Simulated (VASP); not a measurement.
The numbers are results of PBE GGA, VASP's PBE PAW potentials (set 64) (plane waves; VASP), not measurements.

VASP ran on this input.

### INCAR
```
# general
SYSTEM  = PbTe(110) slab
PREC    = Normal
ENCUT   = 400
LREAL   = F
LASPH   = T

# electronic loop
EDIFF   = 1E-6
NELM    = 100
NELMIN  = 4
ALGO    = Normal
LMAXMIX = 4

# smearing
ISMEAR  = 0
SIGMA   = 0.05

# functional
GGA     = PE

# output
LWAVE   = F
LCHARG  = F
LORBIT  = 11
LVHAR   = T

# other
LDIPOL  = T
IDIPOL  = 3
DIPOL   = 0.5 0.5 0.5
```

File KPOINTS:
```
Automatic mesh
0
Gamma
5 3 1
0 0 0
```

### POSCAR
```
PbTe(110) slab
1.0
  4.6441063794   0.0000000000   0.0000000000
  0.0000000000   6.5677579486   0.0000000000
  0.0000000000   0.0000000000  24.5384247138
Te Pb
4 4
Direct
  0.5000000000   0.0000000000   0.4498312558
  0.0000000000   0.5000000000   0.3520965598
  0.5000000000   0.0000000000   0.6479034402
  0.0000000000   0.5000000000   0.5501687442
  0.0000000000   0.0000000000   0.3670347056
  0.5000000000   0.5000000000   0.4361909874
  0.0000000000   0.0000000000   0.5638090126
  0.5000000000   0.5000000000   0.6329652944
```

POTCAR, in this order: Te Pb_d (PBE.64 set). Program: vasp_std. Read from the step before: WAVECAR.

Output

### OUTCAR
```
 ion  position               nearest neighbor table
   1  0.500  0.000  0.450-   5 3.09   5 3.09   6 3.30   6 3.30   7 3.64   7 3.64
   2  0.000  0.500  0.352-   6 3.11   6 3.11   5 3.30   5 3.30
   3  0.500  0.000  0.648-   7 3.11   7 3.11   8 3.30   8 3.30
   4  0.000  0.500  0.550-   8 3.09   8 3.09   7 3.30   7 3.30   6 3.64   6 3.64
   5  0.000  0.000  0.367-   1 3.09   1 3.09   2 3.30   2 3.30
   6  0.500  0.500  0.436-   2 3.11   2 3.11   1 3.30   1 3.30   4 3.64   4 3.64
   7  0.000  0.000  0.564-   3 3.11   3 3.11   4 3.30   4 3.30   1 3.64   1 3.64
   8  0.500  0.500  0.633-   4 3.09   4 3.09   3 3.30   3 3.30
  LATTYP: Found a simple orthorhombic cell.
 ALAT       =     4.6441063794
 B/A-ratio  =     1.4142135025
 C/A-ratio  =     5.2837774825
 Subroutine PRICEL returns:
 Original cell was already a primitive cell.
 Subroutine GETGRP returns: Found  8 space group operations
The static configuration has the point symmetry C_2v.
 The point group associated with its full space group is D_2h.
The dynamic configuration has the point symmetry C_2v.
 Subroutine INISYM returns: Found  8 space group operations
 Subroutine IBZKPT returns following result:
 Found      6 irreducible k-points:

 Following reciprocal coordinates:
            Coordinates               Weight
  0.000000  0.000000  0.000000      1.000000
  0.200000  0.000000  0.000000      2.000000
  0.400000  0.000000  0.000000      2.000000
  0.000000  0.333333  0.000000      2.000000
  0.200000  0.333333  0.000000      4.000000
  0.400000  0.333333  0.000000      4.000000
   k-points           NKPTS =      6   k-points in BZ     NKDIM =      6   number of bands    NBANDS=     48
   number of dos      NEDOS =    301   number of ions     NIONS =      8
   total plane-waves  NPLWV =  92160
   dimension x,y,z NGX =    24 NGY =   32 NGZ =  120
   dimension x,y,z NGXF=    48 NGYF=   64 NGZF=  240
   ions per type =               4   4
   PREC   = normal    normal or accurate (medium, high low for compatibility)
   ISTART =      1    job   : 0-new  1-cont  2-samecut
   ICHARG =      0    charge: 1-file 2-atom 10-const
...
```

**OSZICAR**
```
       N       E                     dE             d eps       ncg     rms          rms(c)
DAV:   1    -0.293491246053E+02   -0.29349E+02   -0.88031E-07   408   0.603E-03    0.721E-04
DAV:   2    -0.293491246355E+02   -0.30175E-07   -0.19405E-07   368   0.431E-03    0.420E-04
DAV:   3    -0.293491246250E+02    0.10446E-07   -0.70698E-08   328   0.214E-03    0.332E-04
DAV:   4    -0.293491246155E+02    0.95442E-08   -0.32558E-08   320   0.174E-03
   1 F= -.29349125E+02 E0= -.29349125E+02  d E =-.609092E-13
```

File OUTCAR:
```
------------------------ aborting loop because EDIFF is reached ----------------------------------------
  FORCE on cell =-STRESS in cart. coord.  units (eV):
  Direction    XX          YY          ZZ          XY          YZ          ZX
  --------------------------------------------------------------------------------------
  Total       -1.4305411     -1.7173946     -0.3043161      0.0000000      0.0000000      0.0000000
  in kB       -3.0622804     -3.6763318     -0.6514327      0.0000000      0.0000000      0.0000000
  external PRESSURE =      -2.4633483 kB  Pullay stress =       0.0000000 kB
  volume of cell :      748.46
      direct lattice vectors                 reciprocal lattice vectors
     4.644106379  0.000000000  0.000000000     0.215326678  0.000000000  0.000000000
     0.000000000  6.567757949  0.000000000     0.000000000  0.152258961  0.000000000
     0.000000000  0.000000000 24.538424714     0.000000000  0.000000000  0.040752412
 POSITION                                       TOTAL-FORCE (eV/Angst)
 -----------------------------------------------------------------------------------
      2.32205      0.00000     11.03815         0.000000      0.000000      0.017139
      0.00000      3.28388      8.63989         0.000000      0.000000      0.029163
      2.32205      0.00000     15.89853         0.000000      0.000000     -0.029163
      0.00000      3.28388     13.50027         0.000000      0.000000     -0.017139
      0.00000      0.00000      9.00645         0.000000      0.000000      0.000456
      2.32205      3.28388     10.70344         0.000000      0.000000     -0.012413
      0.00000      0.00000     13.83499         0.000000      0.000000      0.012413
      2.32205      3.28388     15.53197         0.000000      0.000000     -0.000456
 -----------------------------------------------------------------------------------
    total drift:                                0.000000     -0.000000     -0.000000
  FREE ENERGIE OF THE ION-ELECTRON SYSTEM (eV)
  ---------------------------------------------------
  free  energy   TOTEN  =       -29.3491246155 eV

  energy  without entropy=      -29.3491246155  energy(sigma->0) =      -29.34912462

 total charge

# of ion       s       p       d       tot
------------------------------------------
    1        1.376   1.981   0.016   3.373
    2        1.380   1.974   0.013   3.367
    3        1.380   1.974   0.013   3.367
    4        1.376   1.981   0.016   3.373
    5        1.442   0.601   9.820  11.863
    6        1.451   0.588   9.825  11.864
    7        1.451   0.588   9.825  11.864
    8        1.442   0.601   9.820  11.863
--------------------------------------------------
tot         11.298  10.286  39.349  60.933
```
(Selected blocks of OUTCAR.)

The cell is a thin slab with vacuum, built from PbTe (rock salt): (110) face.
